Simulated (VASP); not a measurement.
All values below come from PBE GGA, VASP's PBE PAW potentials (set 64) (plane waves; VASP).

VASP ran on this input.

### POSCAR
```
KBr
1
    0.0000000000     3.3506392258     3.3506392258
    3.3506392258     0.0000000000     3.3506392258
    3.3506392258     3.3506392258     0.0000000000
K Br
1 1
Direct
  0.0000000000   0.0000000000   0.0000000000
  0.5037306314   0.4962693686   0.4962693686
```

KPOINTS:
```
Automatic mesh
0
Gamma
6 6 6
0 0 0
```

**INCAR**
```
EDIFF = 1E-7
LASPH = .TRUE.
GGA = PE
SIGMA = 0.05
ALGO = Normal
ISMEAR = 0   ! Gaussian
SYSTEM = KBr
LREAL = .FALSE.   ! projection in real space or not
PREC = Accurate
NELM = 100   ! most electronic steps
ENCUT = 480
LCHARG = .FALSE.
ISIF = 2
LWAVE = .FALSE.
LMAXMIX = 4
```

POTCAR, in this order: K_sv Br (PBE.64 set). Program: vasp_std.

The resulting files:

File OSZICAR:
```
       N       E                     dE             d eps       ncg     rms          rms(c)
DAV:   1     0.987389470759E+02    0.98739E+02   -0.66144E+03   720   0.109E+03
DAV:   2     0.112893541704E+00   -0.98626E+02   -0.91914E+02   876   0.255E+02
DAV:   3    -0.619573608895E+01   -0.63086E+01   -0.62793E+01   924   0.601E+01
DAV:   4    -0.640562373509E+01   -0.20989E+00   -0.20964E+00  1288   0.999E+00
DAV:   5    -0.640703453343E+01   -0.14108E-02   -0.14108E-02   940   0.656E-01    0.290E+00
DAV:   6    -0.622493108518E+01    0.18210E+00   -0.29829E-01   864   0.279E+00    0.210E+00
DAV:   7    -0.621196031139E+01    0.12971E-01   -0.14004E-01   904   0.216E+00    0.100E+00
DAV:   8    -0.622194668341E+01   -0.99864E-02   -0.16786E-02   980   0.106E+00    0.132E-01
DAV:   9    -0.622258475299E+01   -0.63807E-03   -0.72796E-04   924   0.183E-01    0.830E-02
DAV:  10    -0.622307759029E+01   -0.49284E-03   -0.56558E-04   816   0.171E-01    0.159E-02
DAV:  11    -0.622308221773E+01   -0.46274E-05   -0.18348E-05  1000   0.282E-02    0.498E-03
DAV:  12    -0.622308511068E+01   -0.28930E-05   -0.38957E-06   856   0.168E-02    0.483E-03
DAV:  13    -0.622308536061E+01   -0.24993E-06   -0.53785E-07   940   0.426E-03    0.761E-04
DAV:  14    -0.622308543949E+01   -0.78887E-07   -0.16426E-07   848   0.307E-03
   1 F= -.62230854E+01 E0= -.62230854E+01  d E =-.662581E-14
```

**OUTCAR**
```
------------------------ aborting loop because EDIFF is reached ----------------------------------------
  FORCE on cell =-STRESS in cart. coord.  units (eV):
  Direction    XX          YY          ZZ          XY          YZ          ZX
  --------------------------------------------------------------------------------------
  Total        0.0268947      0.0219544      0.0219544      0.0000000      0.0000000      0.0000000
  in kB        0.5727500      0.4675411      0.4675411      0.0000000      0.0000000      0.0000000
  external PRESSURE =       0.5026107 kB  Pullay stress =       0.0000000 kB
  volume of cell :       75.23
      direct lattice vectors                 reciprocal lattice vectors
     0.000000000  3.350639226  3.350639226    -0.149225257  0.149225257  0.149225257
     3.350639226  0.000000000  3.350639226     0.149225257 -0.149225257  0.149225257
     3.350639226  3.350639226  0.000000000     0.149225257  0.149225257 -0.149225257
 POSITION                                       TOTAL-FORCE (eV/Angst)
 -----------------------------------------------------------------------------------
      0.00000      0.00000      0.00000        -0.024975      0.000000      0.000000
      3.32564      3.35064      3.35064         0.024975      0.000000      0.000000
 -----------------------------------------------------------------------------------
    total drift:                                0.000088      0.000000      0.000000
  FREE ENERGIE OF THE ION-ELECTRON SYSTEM (eV)
  ---------------------------------------------------
  free  energy   TOTEN  =        -6.2230854395 eV

  energy  without entropy=       -6.2230854395  energy(sigma->0) =       -6.22308544
```
(Selected blocks of OUTCAR.)

OUTCAR:
```
 val. band max:       -1.9156744645   @ k =   0.0000   0.0000   0.0000

 cond. band min:       2.3987968670   @ k =   0.0000   0.0000   0.0000


 Fermi energy:        -1.6666751783

 k-point     1 :       0.0000    0.0000    0.0000
  band No.  band energies     occupation
      1     -29.7970      2.00000
      2     -14.1547      2.00000
      3     -13.2703      2.00000
      4     -13.2703      2.00000
      5     -13.2702      2.00000
      6      -1.9157      2.00000
      7      -1.9157      2.00000
      8      -1.9157      2.00000
      9       2.3988      0.00000
     10       5.6754      0.00000
     11       5.6755      0.00000
     12       5.6755      0.00000

 k-point     2 :       0.1667    0.0000    0.0000
  band No.  band energies     occupation
      1     -29.7959      2.00000
      2     -14.2037      2.00000
      3     -13.2717      2.00000
      4     -13.2716      2.00000
      5     -13.2061      2.00000
      6      -2.2529      2.00000
      7      -1.9943      2.00000
      8      -1.9943      2.00000
      9       3.0268      0.00000
     10       5.5260      0.00000
     11       5.9850      0.00000
     12       5.9850      0.00000

 k-point     3 :       0.3333    0.0000    0.0000
  band No.  band energies     occupation
      1     -29.7937      2.00000
      2     -14.2866      2.00000
      3     -13.2741      2.00000
      4     -13.2741      2.00000
      5     -13.0926      2.00000
      6      -2.7838      2.00000
      7      -2.1427      2.00000
      8      -2.1427      2.00000
      9       4.1433      0.00000
     10       5.6963      0.00000
     11       6.8114      0.00000
     12       6.8115      0.00000

 k-point     4 :       0.5000    0.0000    0.0000
  band No.  band energies     occupation
      1     -29.7927      2.00000
      2     -14.3227      2.00000
      3     -13.2753      2.00000
      4     -13.2753      2.00000
      5     -13.0409      2.00000
      6      -3.0066      2.00000
...
```

The compound is KBr in the rock salt structure. This cell was strained or had an atom moved on purpose.
